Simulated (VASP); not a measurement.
A convergence study with VASP on Pt (fcc): one setting is varied, all else stays as given below, so the limit is that of these other settings. The cell's lengths are 1 % over those of the tabulated start, so it is off equilibrium.

```xyz
1
Lattice="0.0000 1.9796 1.9796 1.9796 0.0000 1.9796 1.9796 1.9796 0.0000" Properties=species:S:1:pos:R:3 pbc="T T T"
Pt     0.0000     0.0000     0.0000
```

Computed with PBEsol GGA, VASP's PBE PAW potentials (set 64) (plane waves; VASP). The tightest run used: 1000 eV cut-off, 18×18×18 Γ-centred mesh, first-order Methfessel-Paxton smearing of 0.10 eV, potentials Pt.

The settings run are ENCUT = 150; ENCUT = 200; ENCUT = 250; ENCUT = 300; ENCUT = 350; ENCUT = 400; ENCUT = 450; ENCUT = 500; ENCUT = 550; ENCUT = 600; ENCUT = 650; ENCUT = 700; ENCUT = 750; ENCUT = 800; ENCUT = 850; ENCUT = 1000. From which on does the energy per atom stay within 0.01 eV/atom of the tightest run?

From ENCUT = 300 on: it is off by 0.0070 there and by no more than 0.01 in any finer run, while ENCUT = 250 is off by 0.0105.
```tsv
setting	E (eV/atom)	pressure (GPa)	plane waves	difference judged (eV/atom)
ENCUT = 150	-6.6280	-223.33	72	0.3177
ENCUT = 200	-6.8666	-36.92	113	0.0790
ENCUT = 250	-6.9562	-9.33	150	0.0105
ENCUT = 300	-6.9527	-9.43	193	0.0070
ENCUT = 350	-6.9461	-9.39	259	0.0004
ENCUT = 400	-6.9458	-8.76	295	0.0002
ENCUT = 450	-6.9460	-8.66	347	0.0003
ENCUT = 500	-6.9459	-8.77	411	0.0003
ENCUT = 550	-6.9459	-8.76	467	0.0003
ENCUT = 600	-6.9460	-8.69	534	0.0003
ENCUT = 650	-6.9460	-8.66	594	0.0003
ENCUT = 700	-6.9460	-8.68	663	0.0004
ENCUT = 750	-6.9460	-8.69	745	0.0003
ENCUT = 800	-6.9458	-8.70	822	0.0001
ENCUT = 850	-6.9456	-8.70	895	0.0000
ENCUT = 1000	-6.9456	-8.70	1139	0.0000
```

The compound is Pt in the fcc structure. The cell was not relaxed at this level.
